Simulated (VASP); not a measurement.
All values below come from PBE GGA with D3 dispersion (zero damping), VASP's PBE PAW potentials (set 64) (plane waves; VASP).

VASP input:

File KPOINTS:
```
Automatic mesh
0
Gamma
  11 11 11
```

**POSCAR**
```
HgS
1
    0.0000000000     3.0137792032     3.0137792032
    3.0137792032     0.0000000000     3.0137792032
    3.0137792032     3.0137792032     0.0000000000
Hg S
1 1
Direct
  0.0000000000   0.0000000000   0.0000000000
  0.2500000000   0.2500000000   0.2500000000
```

**INCAR**
```
SYSTEM = HgS
PREC = Accurate
ENCUT = 520
EDIFF = 1E-7
NELM = 100
ALGO = Normal
LREAL = .FALSE.
LASPH = .TRUE.
ISMEAR = 1
SIGMA = 0.1
GGA = PE
IVDW = 11
LMAXMIX = 6
LWAVE = .FALSE.
LCHARG = .FALSE.
ISIF = 2
```

POTCAR, in this order: Hg S (PBE.64 set). Program: vasp_std.

The run wrote:

File OUTCAR:
```
 ion  position               nearest neighbor table
   1  0.000  0.000  0.000-   2 2.61   2 2.61   2 2.61   2 2.61
   2  0.250  0.250  0.250-   1 2.61   1 2.61   1 2.61   1 2.61
  LATTYP: Found a face centered cubic cell.
 ALAT       =     6.0275584064
 Subroutine PRICEL returns:
 Original cell was already a primitive cell.
 Subroutine GETGRP returns: Found 24 space group operations
The static configuration has the point symmetry T_d .
The dynamic configuration has the point symmetry T_d .
 Subroutine INISYM returns: Found 24 space group operations
 Subroutine IBZKPT returns following result:
 Found     56 irreducible k-points:

 Following reciprocal coordinates:
            Coordinates               Weight
  0.000000  0.000000  0.000000      1.000000
  0.090909  0.000000  0.000000      8.000000
  0.181818  0.000000  0.000000      8.000000
  0.272727  0.000000  0.000000      8.000000
  0.363636  0.000000  0.000000      8.000000
  0.454545  0.000000  0.000000      8.000000
  0.090909  0.090909  0.000000      6.000000
  0.181818  0.090909  0.000000     24.000000
  0.272727  0.090909  0.000000     24.000000
  0.363636  0.090909  0.000000     24.000000
  0.454545  0.090909  0.000000     24.000000
 -0.454545  0.090909  0.000000     24.000000
 -0.363636  0.090909  0.000000     24.000000
 -0.272727  0.090909  0.000000     24.000000
 -0.181818  0.090909  0.000000     24.000000
 -0.090909  0.090909  0.000000     12.000000
  0.181818  0.181818  0.000000      6.000000
  0.272727  0.181818  0.000000     24.000000
  0.363636  0.181818  0.000000     24.000000
  0.454545  0.181818  0.000000     24.000000
 -0.454545  0.181818  0.000000     24.000000
 -0.363636  0.181818  0.000000     24.000000
 -0.272727  0.181818  0.000000     24.000000
 -0.181818  0.181818  0.000000     12.000000
...
```

**OSZICAR**
```
       N       E                     dE             d eps       ncg     rms          rms(c)
DAV:   1     0.115807797621E+03    0.11581E+03   -0.87928E+03  1464   0.124E+03
DAV:   2     0.365476637988E+00   -0.11544E+03   -0.10940E+03  1616   0.286E+02
DAV:   3    -0.496090400685E+01   -0.53264E+01   -0.52998E+01  1766   0.633E+01
DAV:   4    -0.500358259299E+01   -0.42679E-01   -0.42669E-01  1616   0.590E+00
DAV:   5    -0.500423500697E+01   -0.65241E-03   -0.65240E-03  1771   0.724E-01    0.895E+00
DAV:   6    -0.456101114120E+01    0.44322E+00   -0.94804E-01  2144   0.149E+01    0.699E+00
DAV:   7    -0.455648797454E+01    0.45232E-02   -0.16922E-01  1486   0.338E+00    0.341E+00
DAV:   8    -0.455470554620E+01    0.17824E-02   -0.18249E-02  1631   0.196E+00    0.263E-01
DAV:   9    -0.455430317592E+01    0.40237E-03   -0.29614E-03  1689   0.895E-01    0.836E-02
DAV:  10    -0.455434613303E+01   -0.42957E-04   -0.27690E-04  1546   0.197E-01    0.743E-02
DAV:  11    -0.455435164477E+01   -0.55117E-05   -0.20168E-05  1731   0.367E-02    0.757E-02
DAV:  12    -0.455435562041E+01   -0.39756E-05   -0.40226E-06  1576   0.144E-02    0.494E-02
DAV:  13    -0.455437457024E+01   -0.18950E-04   -0.20182E-05  1466   0.378E-02    0.332E-02
DAV:  14    -0.455437426016E+01    0.31007E-06   -0.15529E-07  1540   0.439E-03    0.253E-02
DAV:  15    -0.455437317609E+01    0.10841E-05   -0.33766E-06  1506   0.116E-02    0.129E-02
DAV:  16    -0.455437320928E+01   -0.33187E-07   -0.18580E-07  1496   0.361E-03
   1 F= -.50894376E+01 E0= -.50894835E+01  d E =0.137890E-03
```

**OUTCAR**
```
------------------------ aborting loop because EDIFF is reached ----------------------------------------
 Edisp (eV)   -0.53506
  FORCE on cell =-STRESS in cart. coord.  units (eV):
  Direction    XX          YY          ZZ          XY          YZ          ZX
  --------------------------------------------------------------------------------------
  Total      -0.99369    -0.99369    -0.99369     0.00000    -0.00000    -0.00000
  in kB     -29.08009   -29.08009   -29.08009     0.00000    -0.00000    -0.00000
  external pressure =      -29.08 kB  Pullay stress =        0.00 kB
  volume of cell :       54.75
      direct lattice vectors                 reciprocal lattice vectors
     0.000000000  3.013779203  3.013779203    -0.165904655  0.165904655  0.165904655
     3.013779203  0.000000000  3.013779203     0.165904655 -0.165904655  0.165904655
     3.013779203  3.013779203  0.000000000     0.165904655  0.165904655 -0.165904655
  FREE ENERGIE OF THE ION-ELECTRON SYSTEM (eV)
  ---------------------------------------------------
  free  energy   TOTEN  =        -5.0894375563 eV

  energy  without entropy=       -5.0895754468  energy(sigma->0) =       -5.08948352
```
(Selected blocks of OUTCAR.)

OUTCAR:
```
 val. band max:        1.2628374486   @ k =   0.0000   0.0000   0.0000

 cond. band min:       1.7609134342   @ k =   0.0909   0.0000   0.0000


 Fermi energy:         1.2709953449

 k-point     1 :       0.0000    0.0000    0.0000
  band No.  band energies     occupation
      1     -11.3820      2.00000
      2      -5.3157      2.00000
      3      -5.3157      2.00000
      4      -5.3157      2.00000
      5      -4.5766      2.00000
      6      -4.5766      2.00000
      7       0.7011      2.00000
      8       1.2628      1.13757
      9       1.2628      1.13757
     10       1.2628      1.13757
     11       7.4096      0.00000
     12       7.4096      0.00000
     13       7.4096      0.00000

 k-point     2 :       0.0909    0.0000    0.0000
  band No.  band energies     occupation
      1     -11.3482      2.00000
      2      -5.3005      2.00000
      3      -5.2988      2.00000
      4      -5.2988      2.00000
      5      -4.5779      2.00000
      6      -4.5779      2.00000
      7       0.0990      2.00000
      8       1.1933      1.96766
      9       1.1933      1.96766
     10       1.7609     -0.00000
     11       7.1489      0.00000
     12       7.5119      0.00000
     13       7.5119      0.00000

 k-point     3 :       0.1818    0.0000    0.0000
  band No.  band energies     occupation
      1     -11.2563      2.00000
      2      -5.2553      2.00000
      3      -5.2553      2.00000
      4      -5.2380      2.00000
      5      -4.5775      2.00000
      6      -4.5775      2.00000
      7      -0.7991      2.00000
      8       1.0123      2.00155
      9       1.0123      2.00155
     10       2.3159     -0.00000
     11       6.8553      0.00000
     12       7.7526      0.00000
     13       7.7526      0.00000

 k-point     4 :       0.2727    0.0000    0.0000
  band No.  band energies     occupation
      1     -11.1333      2.00000
      2      -5.2042      2.00000
      3      -5.2042      2.00000
...
```

Unless said otherwise, spin-orbit coupling is left out, though it shifts the bands of the heavy elements here.

The compound is HgS in the zinc blende structure, metacinnabar; cinnabar is the stable form. This cell is one point of a volume scan, at 1.06 of the reference volume.
